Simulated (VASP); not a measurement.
# A slab model of 1T-CrO2 monolayer, part 2 of 3

Aim: model 1T-CrO2 monolayer by a slab and find how far its highest filled level lies below the vacuum.

VASP 6.6.1; PBE with D3(BJ), spin-polarised from a ferromagnetic start (one magnetic atom a cell); plane waves and PAW (O, Cr).

Still holding for the runs below: The cell holds one magnetic atom, so no antiferromagnetic order fits into it.

So far. Step 2 (Relaxing the slab): The run ended after 5 ionic steps, 0.176 eV below its first step, once forces and stress met EDIFFG = -0.02.

## 3. Potential and states of the slab

A static run writes the electrostatic potential without exchange and correlation (LVHAR), which is flat in the vacuum and gives the level to count from. The dipole correction cancels the field that unlike faces would set up across the vacuum.

Input file INCAR:

```
SYSTEM = CrO2
PREC = Normal
ENCUT = 520
EDIFF = 1E-06
NELM = 120
ISMEAR = -1
SIGMA = 0.05
LREAL = .FALSE.
ALGO = Fast
GGA = PE
IVDW = 12
NBANDS = 25
ISPIN = 2
MAGMOM = 0 0 3
LASPH = .TRUE.
LMAXMIX = 4
LORBIT = 11
LWAVE = .FALSE.
LCHARG = .TRUE.
IDIPOL = 3
LDIPOL = .TRUE.
DIPOL = 0.5 0.5 0.5
LVHAR = .TRUE.
LVACPOTAV = .TRUE.
LELF = .TRUE.
NEDOS = 1500
```

Input file POSCAR:

```
CrO2
1.0
    2.8843978481      0.0000000000      0.0000000000
   -1.4421989241      2.4979618111      0.0000000000
    0.0000000000      0.0000000000     20.1407170870
O Cr
2 1
Direct
    0.6666666667      0.3333333333      0.4523770329
    0.3333333333      0.6666666667      0.5476229671
    0.0000000000      0.0000000000      0.5000000000
```

Input file KPOINTS:

```
Automatic mesh
0
Gamma
12 12 1
0 0 0
```

Input file KPOINTS_OPT:

```
Line mode
14
Line-mode
Reciprocal
  0.00000000   0.00000000   0.00000000 GAMMA
  0.50000000   0.00000000   0.00000000 M

  0.50000000   0.00000000   0.00000000 M
  0.33333333   0.33333333   0.00000000 K

  0.33333333   0.33333333   0.00000000 K
  0.00000000   0.00000000   0.00000000 GAMMA
```

The projector-augmented-wave data sets are O and Cr (PBE family, release 64).

Launch:

```console
$ mpirun -np 2 vasp_std
```

Output:

```text
[banner, memory and clock lines left out]
running    2 mpi-ranks, on    1 nodes
 distrk:  each k-point on    2 cores,    1 groups
 distr:  one band on    1 cores,    2 groups

 POSCAR found type information on POSCAR O Cr
 POSCAR found :  2 types and       3 ions
 LDA part: xc-table for (Slater+PW92), standard interpolation
|                                                                             |
|           W    W    AA    RRRRR   N    N  II  N    N   GGGG   !!!           |
|           W    W   A  A   R    R  NN   N  II  NN   N  G    G  !!!           |
|           W    W  A    A  R    R  N N  N  II  N N  N  G       !!!           |
|           W WW W  AAAAAA  RRRRR   N  N N  II  N  N N  G  GGG   !            |
|           WW  WW  A    A  R   R   N   NN  II  N   NN  G    G                |
|           W    W  A    A  R    R  N    N  II  N    N   GGGG   !!!           |
|                                                                             |
|     The number of bands has been changed from the values supplied in        |
|     The orbitals not found in the WAVECAR file will be initialized with     |
|     random numbers, which is usually adequate. For correlated               |
|     calculations, however, you should redo the groundstate calculation.     |
|     I found NBANDS = 25. Now, NBANDS = 26.                                  |
|                                                                             |

 POSCAR, INCAR and KPOINTS ok, starting setup
 FFT: planning ... GRIDC
 FFT: planning ... GRID_SOFT
 FFT: planning ... GRID
 WAVECAR not read
 entering main loop
       N       E                     dE             d eps       ncg     rms          rms(c)
DAV:   1     0.166285920499E+03    0.16629E+03   -0.62250E+03  1976   0.531E+02
DAV:   2    -0.667291065646E+01   -0.17296E+03   -0.14849E+03  2172   0.159E+02
DAV:   3    -0.316626089068E+02   -0.24990E+02   -0.24454E+02  2522   0.749E+01
DAV:   4    -0.322716156263E+02   -0.60901E+00   -0.60789E+00  2286   0.145E+01
DAV:   5    -0.322840138919E+02   -0.12398E-01   -0.12396E-01  2480   0.195E+00    0.299E+01
RMM:   6    -0.291091247953E+02    0.31749E+01   -0.23466E+01  2476   0.342E+01    0.373E+01
RMM:   7    -0.250342084485E+02    0.40749E+01   -0.44770E+00  2260   0.117E+01    0.146E+01
RMM:   8    -0.233442970957E+02    0.16899E+01   -0.38574E-01  2258   0.389E+00    0.414E+00
RMM:   9    -0.234574315752E+02   -0.11313E+00   -0.28114E-01  2293   0.278E+00    0.252E+00
RMM:  10    -0.238447122016E+02   -0.38728E+00   -0.76566E-02  2380   0.145E+00    0.145E+00
RMM:  11    -0.240090869037E+02   -0.16437E+00   -0.29193E-02  2365   0.939E-01    0.796E-01
RMM:  12    -0.242458535852E+02   -0.23677E+00   -0.52226E-02  2613   0.107E+00    0.715E-01
RMM:  13    -0.242920109354E+02   -0.46157E-01   -0.96979E-03  2482   0.602E-01    0.439E-01
RMM:  14    -0.244082200341E+02   -0.11621E+00   -0.17506E-02  2733   0.491E-01    0.471E-01
RMM:  15    -0.244675948410E+02   -0.59375E-01   -0.79380E-03  2858   0.350E-01    0.184E-01
RMM:  16    -0.245530916651E+02   -0.85497E-01   -0.63216E-03  2979   0.264E-01    0.995E-02
RMM:  17    -0.245719361969E+02   -0.18845E-01   -0.16574E-03  2944   0.130E-01    0.516E-02
RMM:  18    -0.245727143289E+02   -0.77813E-03   -0.26358E-04  2842   0.597E-02    0.421E-02
RMM:  19    -0.245731507071E+02   -0.43638E-03   -0.97856E-05  2864   0.327E-02    0.927E-03
RMM:  20    -0.245733567392E+02   -0.20603E-03   -0.31844E-05  2888   0.194E-02    0.132E-02
RMM:  21    -0.245734519078E+02   -0.95169E-04   -0.91821E-06  2709   0.112E-02    0.423E-03
RMM:  22    -0.245735289637E+02   -0.77056E-04   -0.74345E-06  2793   0.103E-02    0.536E-03
RMM:  23    -0.245735427794E+02   -0.13816E-04   -0.18877E-06  2549   0.567E-03    0.585E-03
RMM:  24    -0.245735573613E+02   -0.14582E-04   -0.86876E-07  2580   0.424E-03    0.226E-03
RMM:  25    -0.245735652483E+02   -0.78871E-05   -0.39686E-07  2487   0.354E-03    0.178E-03
RMM:  26    -0.245735685552E+02   -0.33069E-05   -0.88428E-08  2374   0.211E-03    0.141E-03
RMM:  27    -0.245735712009E+02   -0.26458E-05   -0.58138E-08  2459   0.178E-03    0.871E-04
RMM:  28    -0.245735716069E+02   -0.40591E-06   -0.17990E-08  2409   0.122E-03
|                                                                             |
|           W    W    AA    RRRRR   N    N  II  N    N   GGGG   !!!           |
|           W    W   A  A   R    R  NN   N  II  NN   N  G    G  !!!           |
|           W    W  A    A  R    R  N N  N  II  N N  N  G       !!!           |
|           W WW W  AAAAAA  RRRRR   N  N N  II  N  N N  G  GGG   !            |
|           WW  WW  A    A  R   R   N   NN  II  N   NN  G    G                |
|           W    W  A    A  R    R  N    N  II  N    N   GGGG   !!!           |
|                                                                             |
|     Did not find any points to average over, which means that no vacuum     |
|     field-free region was found. Please increase the size of  your cell     |
|     in the dimension of the dipole correction to obtain accurate            |
|     workfunction values.                                                    |
|                                                                             |

   1 F= -.24887818E+02 E0= -.24880804E+02  d E =-.140272E-01  mag=     2.0000
 Start KPOINTS_OPT (optional k-point list driver)
k-point batch [1-19\42]
       N       E                     dE             ncg
DAV:   1    -0.764621366844E+03   -0.91654E+04     1976
DAV:   2    -0.356517261281E+04   -0.28006E+04     2306
DAV:   3    -0.393789695573E+04   -0.37272E+03     2424
DAV:   4    -0.394559423611E+04   -0.76973E+01     2300
DAV:   5    -0.394571070894E+04   -0.11647E+00     2434
DAV:   6    -0.394571351370E+04   -0.28048E-02     2292
DAV:   7    -0.394571360435E+04   -0.90648E-04     2504
DAV:   8    -0.394571360765E+04   -0.32951E-05     2088
DAV:   9    -0.394571360776E+04   -0.11149E-06     1448
[...]
k-point batch [39-42\42]
       N       E                     dE             ncg
DAV:   1     0.923423487729E+04   -0.32296E+03      416
DAV:   2     0.870581534065E+04   -0.52842E+03      504
DAV:   3     0.863402577475E+04   -0.71790E+02      460
DAV:   4     0.863278424844E+04   -0.12415E+01      458
DAV:   5     0.863276645493E+04   -0.17794E-01      474
DAV:   6     0.863276601564E+04   -0.43928E-03      478
DAV:   7     0.863276600105E+04   -0.14594E-04      472
DAV:   8     0.863276600051E+04   -0.54095E-06      380
```

Elapsed: 56 s, on 2 MPI ranks of Intel Xeon 6975P-C (Granite Rapids), shared host; peak memory 0.48 GiB; 1.7 min of CPU time.

Parts of OUTCAR (step 3):

```text
  LATTYP: Found a hexagonal cell.
 ALAT       =     2.8843978481
 C/A-ratio  =     6.9826418364

The static configuration has the point symmetry D_3d.

 Found     19 irreducible k-points:

   k-points           NKPTS =     19   k-points in BZ     NKDIM =     19   number of bands    NBANDS=     26

   ENCUT  =  520.0 eV  38.22 Ry    6.18 a.u.   5.36  5.36 37.45*2*pi/ulx,y,z

   NELECT =      18.0000    total number of electrons

 E-fermi :  -4.9394

 spin component 1
 k-point     1 :       0.0000    0.0000    0.0000
  band No.  band energies     occupation
    ...
      6      -6.9063      1.00000
      7      -6.4617      1.00000
      8      -6.4616      1.00000
      9      -6.2550      1.00000
     10      -6.2550      1.00000
     11      -4.2512      0.00000
     12      -1.3090      0.00000
     13      -1.3090      0.00000
     14       1.3915      0.00000
     15       1.8700      0.00000
    ...

 k-point     2 :       0.0833    0.0000    0.0000
  band No.  band energies     occupation
    ...
      6      -7.1811      1.00000
      7      -6.9645      1.00000
      8      -6.7325      1.00000
      9      -5.8674      1.00000
     10      -5.7805      1.00000
     11      -4.2509      0.00000
     12      -1.5337      0.00000
     13      -1.3604      0.00000
     14       1.6037      0.00000
     15       2.0378      0.00000
    ...

 k-point     3 :       0.1667    0.0000    0.0000
  band No.  band energies     occupation
    ...
      6      -8.1470      1.00000
      7      -7.4918      1.00000
      8      -6.4688      1.00000
      9      -5.6006      1.00000
     10      -5.3507      0.99973
     11      -4.3032      0.00000
     12      -2.0100      0.00000
     13      -1.4728      0.00000
     14       2.1850      0.00000
     15       2.5178      0.00000
    ...

 k-point     4 :       0.2500   -0.0000    0.0000
  band No.  band energies     occupation
    ...
      6      -8.9887      1.00000
      7      -7.8631      1.00000
      8      -6.4006      1.00000
      9      -5.4337      0.99995
     10      -5.1550      0.98676
     11      -4.4840      0.00011
     12      -2.3331      0.00000
     13      -1.5535      0.00000
     14       3.0457      0.00000
     15       3.2843      0.00000
    ...

 Edisp (eV)   -0.31425

  Total       0.06569     0.06569    -0.05819    -0.00000     0.00000     0.00000
  in kB       0.72531     0.72531    -0.64250    -0.00000     0.00000     0.00000
  external pressure =        0.27 kB  Pullay stress =        0.00 kB

  energy-cutoff  :      520.00
  volume of cell :      145.12
      direct lattice vectors                 reciprocal lattice vectors
     2.884397848  0.000000000  0.000000000     0.346692812  0.200163188  0.000000000
    -1.442198924  2.497961811  0.000000000     0.000000000  0.400326376  0.000000000
     0.000000000  0.000000000 20.140717087     0.000000000  0.000000000  0.049650665

 POSITION                                       TOTAL-FORCE (eV/Angst)
 -----------------------------------------------------------------------------------
      1.44220      0.83265      9.11120        -0.000000     -0.000000      0.009680
     -0.00000      1.66531     11.02952        -0.000000      0.000000     -0.009680
      0.00000      0.00000     10.07036         0.000000     -0.000000      0.000000
 -----------------------------------------------------------------------------------
    total drift:                                0.000000      0.000000      0.000000

  FREE ENERGIE OF THE ION-ELECTRON SYSTEM (eV)
  ---------------------------------------------------
  free  energy   TOTEN  =       -24.8878179282 eV

  energy  without entropy=      -24.8737906964  energy(sigma->0) =      -24.88080431

 vacuum level on the upper side and lower side of the slab         2.196         2.196

 total charge
# of ion       s       p       d       tot
------------------------------------------
    1        1.581   3.412   0.000   4.993
    2        1.581   3.412   0.000   4.993
    3        0.478   0.870   4.318   5.667
--------------------------------------------------
tot          3.641   7.694   4.318  15.654

[... 4 parts as in an earlier step ...]

[... 11 further parts left out ...]
```

With spin, VASP writes an ELF for each channel.

Numbers from this step:

| Item | Value |
| --- | --- |
| electronic steps | 28 |
| free energy (TOTEN) | -24.89 eV |
| Fermi energy | -4.939 eV |
| DOS at the Fermi level | 1.693 states/eV/cell |
| vacuum levels | 2.196, 2.196 eV |
| work functions of the upper and lower face | 7.135, 7.135 eV |

Spin up. Electronic bands along the path, in eV, zero at the Fermi level; # counts the bands kept:

```tsv
point	#5	#6	#7	#8	#9	#10	#11	#12
Γ	-1.52	-1.52	-1.32	-1.32	0.69	3.63	3.63	6.33
0.46 of the way	-2.86	-1.45	-0.52	-0.24	0.51	2.65	3.40	7.76
M	-2.86	-2.17	-0.76	-0.60	-0.06	2.98	3.47	11.12
0.46 of the way	-3.37	-2.38	-0.82	-0.33	0.15	2.97	3.15	11.82
K	-3.31	-2.86	-1.04	0.15	0.15	2.90	2.90	13.04
0.46 of the way	-3.60	-1.53	-0.55	0.15	0.17	2.77	3.01	8.83
Γ	-1.52	-1.52	-1.32	-1.32	0.69	3.63	3.63	6.33
```

Of the projections kept (O, Cr), the largest for each band there; the rest of the weight can lie on other orbitals:

```tsv
point	#5	#6	#7	#8	#9	#10	#11	#12
Γ	O 0.93	O 0.93	Cr 0.99	Cr 0.99	Cr 0.76	Cr 0.61	Cr 0.61	O 0.59
M	O 0.81	O 0.91	Cr 0.89	Cr 0.99	Cr 0.83	Cr 0.69	Cr 0.63	Cr 0.72
K	O 0.60	O 0.80	Cr 0.98	Cr 0.79	Cr 0.79	Cr 0.71	Cr 0.71	O 0.60
Γ	O 0.93	O 0.93	Cr 0.99	Cr 0.99	Cr 0.76	Cr 0.61	Cr 0.61	O 0.59
```

The density of states has structure finer than the step of the table below, so its rows give means over 0.5 eV, whole bins alone (the curve runs from -12.0 to 7.91 eV). Peaks (eV: height): total up -3.69: 2.35, -0.55: 3.29, 0.24: 2.38, 2.94: 3.21; total down -3.34: 2.56, 1.46: 2.71, 2.15: 3.71, 3.98: 3.53; O s up -5.08: 0.0297, -3.60: 0.0295, -0.55: 0.0186, 2.94: 0.0806; O s down -4.73: 0.0357, -3.34: 0.0296, 3.90: 0.0891, 7.73: 0.013; O p up -5.78: 0.907, -5.08: 0.893, -3.69: 1.15, -1.51: 0.895.

Means over bins of 0.087 eV. The density of states by energy, zero at the Fermi level; means over each step; 7 of 12 lines; values in states/eV/cell:

```tsv
energy (eV)	total up	total down	O s up	O s down	O p up	O p down	Cr s up
-7.5	0	0	0	0	0	0	0
-7.0	0.0103	0	6.8e-5	0	0.00402	0	0.00143
-6.5	0.407	0.0244	0.00385	1.9e-4	0.161	0.0112	0.0496
-6.0	1.20	0.487	0.00940	0.00450	0.486	0.227	0.0561
-5.5	1.65	1.43	0.0148	0.00981	0.697	0.685	0.0287
-5.0	1.49	1.93	0.0226	0.0233	0.673	0.961	0.0422
-4.5	1.04	1.43	0.0131	0.0209	0.533	0.758	0.0706
-4.0	1.25	0.780	0.0118	0.00553	0.600	0.440	0.0317
-3.5	1.61	1.79	0.0234	0.0173	0.802	1.02	0.0201
-3.0	0.974	1.39	0.00381	0.0135	0.535	0.855	0.00920
-2.5	0.640	0.829	0.00358	0.00426	0.376	0.555	0.00116
-2.0	0.895	1.10	0.00525	0.00545	0.583	0.779	0.00328
-1.5	0.816	0.804	0.00166	0.00136	0.574	0.603	0.00383
-1.0	0.625	0.00433	0.00210	4.0e-7	0.0917	0.00322	0.00358
-0.5	2.47	0	0.0117	0	0.348	0	0.0356
0.0	1.88	0	0.00326	0	0.418	0	0.0183
0.5	0.967	8.7e-5	0.00199	0	0.238	0	0.0102
1.0	0.0552	0.278	2.7e-4	8.7e-4	0.0132	0.0149	0.00184
1.5	0	1.98	0	0.00762	0	0.161	0
2.0	3.2e-4	2.62	4.0e-6	9.4e-4	5.7e-5	0.230	0
2.5	0.585	1.10	0.0199	9.4e-4	0.122	0.154	0
3.0	2.30	0.00917	0.0507	1.8e-5	0.598	0.00142	0
3.5	1.10	0.485	0.00311	0.0169	0.368	0.0761	0
4.0	0.00994	2.62	0	0.0580	0.00362	0.537	0
4.5	0	0.881	0	0.00239	0	0.246	0
5.0	0	0.00184	0	0	0	5.7e-4	0
5.5	0	0	0	0	0	0	0
6.0	0.00315	9.2e-4	2.4e-4	5.4e-5	0	0	1.5e-4
6.5	0.0999	0.0960	0.00645	0.00506	0.00146	0.00136	0.00419
7.0	0.288	0.285	0.00900	0.00755	0.00995	0.00919	0.00444
7.5	0.414	0.409	0.00819	0.00691	0.0126	0.0117	0.00364
```

Zero at the Fermi level. Table of planar average of the electrostatic potential by height:

```tsv
height (Å)	planar average of the electrostatic potential (eV)
0.0	7.14
0.5	7.14
1.0	7.14
1.5	7.14
2.0	7.14
2.5	7.14
3.0	7.14
3.5	7.14
4.0	7.14
4.5	7.14
5.0	7.14
5.5	7.14
6.0	7.14
6.5	7.13
7.0	7.12
7.5	7.06
8.0	6.69
8.5	4.07
9.0	-5.88
9.5	-9.38
10.0	-10.2
10.5	-9.05
11.0	-7.65
11.5	1.46
12.0	6.36
12.5	7.02
13.0	7.12
13.5	7.13
14.0	7.14
14.5	7.14
15.0	7.14
15.5	7.14
16.0	7.14
16.5	7.14
17.0	7.14
17.5	7.14
18.0	7.14
18.5	7.14
19.0	7.14
19.5	7.14
20.0	7.14
```

Density of states in the PAW spheres, an atom over height of the layer and energy from the Fermi level.

Values in states/eV, 22 rows by 3 columns, each cell a mean:
```
0.16 0.89 0.16
0.21 1.32 0.21
0.19 1.99 0.19
0.10 1.18 0.10
0.09 0.16 0.09
0.69 0.13 0.69
0.67 0.23 0.67
0.57 0.30 0.57
0.46 0.36 0.46
0.82 0.76 0.82
0.91 0.97 0.91
0.57 0.71 0.57
0.62 0.75 0.62
0.71 0.93 0.71
0.86 1.33 0.86
0.71 1.19 0.71
0.46 0.84 0.46
0.18 0.32 0.18
0.06 0.12 0.06
0.00 0.00 0.00
0.00 0.00 0.00
0.00 0.00 0.00
```
Columns: height of the layer (Å) from 9.1 to 11 (not evenly spaced); rows upwards: energy from the Fermi level (eV) from -7.9 to 0.5.

Spin down. Electronic bands along the path, in eV, zero at the Fermi level; v1 is the highest filled band, c1 the lowest empty one:

```tsv
point	v4	v3	v2	v1	c1	c2	c3	c4
Γ	-5.11	-2.08	-1.62	-1.62	1.09	1.09	2.59	4.53
0.46 of the way	-4.66	-3.53	-2.45	-1.50	1.43	1.86	2.43	3.69
M	-4.35	-3.30	-2.88	-2.24	1.25	1.96	2.14	4.02
0.46 of the way	-3.74	-3.67	-3.09	-2.35	1.37	2.04	2.20	3.99
K	-4.64	-3.02	-3.02	-2.86	1.32	2.26	2.26	3.93
0.46 of the way	-4.34	-3.60	-3.18	-1.57	1.74	1.98	2.22	3.78
Γ	-5.11	-2.08	-1.62	-1.62	1.09	1.09	2.59	4.53
```

Of the projections kept (O, Cr), the largest for each band there; the rest of the weight can lie on other orbitals:

```tsv
point	v4	v3	v2	v1	c1	c2	c3	c4
Γ	O 0.50	O 1.00	O 0.93	O 0.93	Cr 1.00	Cr 1.00	Cr 0.84	Cr 0.67
M	O 0.54	O 0.65	O 0.82	O 0.92	Cr 0.91	Cr 1.00	Cr 0.91	Cr 0.76
K	O 0.71	O 0.71	O 0.71	O 0.82	Cr 0.99	Cr 0.86	Cr 0.86	Cr 0.78
Γ	O 0.50	O 1.00	O 0.93	O 0.93	Cr 1.00	Cr 1.00	Cr 0.84	Cr 0.67
```

Spin density in the ca plane at fractional y = 0.000, with atoms of Cr within 0.2 Å of it.

Ten even steps from '0' (0.0 e/Å³) to '9' (1.8 e/Å³), each cell a mean:
```
00000000000000000000014873000000000000000000
00000000000000000000001321000000000000000000
00000000000000000000000000000000000000000000
00000000000000000000000000000000000000000000
00000000000000000000000000000000000000000000
00000000000000000000000110000000000000000000
00000000000000000000002552000000000000000000
00000000000000000000015994100000000000000000
```
Columns run along c (16.0 Å, from fractional 0.08 to 0.87 of the cell), rows up along a (2.9 Å). Atoms in or near the plane, at fractional coordinates: Cr at (0.50, 0.00).

Valence density in the ca plane at fractional y = 0.000, with atoms of Cr within 0.2 Å of it. It is the smooth field of the valence electrons, not physical close to the nuclei.

Ten steps, logarithmic in the rise over the least value, from '0' (0.0 e/Å³) to '9' (3.0 e/Å³), each cell a mean:
```
00000000000000000002358997431000000000000000
00000000000000000012456776432100000000000000
00000000000000000013555555543100000000000000
00000000000000000024565556653100000000000000
00000000000000000024565556653100000000000000
00000000000000000013456665542100000000000000
00000000000000000012357887432000000000000000
00000000000000000001358998521000000000000000
```
Columns run along c (16.0 Å, from fractional 0.08 to 0.87 of the cell), rows up along a (2.9 Å). Atoms in or near the plane, at fractional coordinates: Cr at (0.50, 0.00).

ELF of up spins in the ca plane at fractional y = 0.000, with atoms of Cr within 0.2 Å of it. It is the smooth field of the valence electrons, not physical close to the nuclei.

Ten even steps from '0' (0.00) to '9' (0.64), each cell a mean:
```
00000000000000000000120000210000000000000000
00000000000000000001222112331000000000000000
00000000000000000235774224775200000000000000
00000000000000120137996226997411200000000000
00000000000000001137995225996300000000000000
00000000000000000013542113453120000000000000
00000000000000000001121001211000000000000000
00000000000000000000120000210000000000000000
```
Columns run along c (16.0 Å, from fractional 0.08 to 0.87 of the cell), rows up along a (2.9 Å). Atoms in or near the plane, at fractional coordinates: Cr at (0.50, 0.00).

The map of layer states is cut here 0.5 eV above the Fermi level, so it leaves out the states above that.

The vacuum level lies 7.14 eV above the Fermi level at the upper face; both faces agree, as the slab has next to no dipole.

The program found no field-free point at its default tolerance, but its printed level agrees with the flat part of the planar average.

On this mesh the fine structure of the density of states is sampling noise, and high empty states may be cut by the number of bands.

(Part 2 of 3 ends here.)

[Lines on the potential files, build, host, timing and source positions are cut from VASP's logs without a mark.]

[Logs are printed without paths, hosts, clocks, repeated set-up lines and the standing remarks that a program may print on its own settings, such as how far it seeks lower states.]

[Hosts, paths, dates, database ids (printed as entryN), source tags and the programs' standing remarks are cut or masked in the printed files.]

[Runs that stopped without an error message from VASP are left out.]

[In band tables of VASP the shares of atoms and orbitals are scaled to a sum of 1 inside the atoms' spheres.]
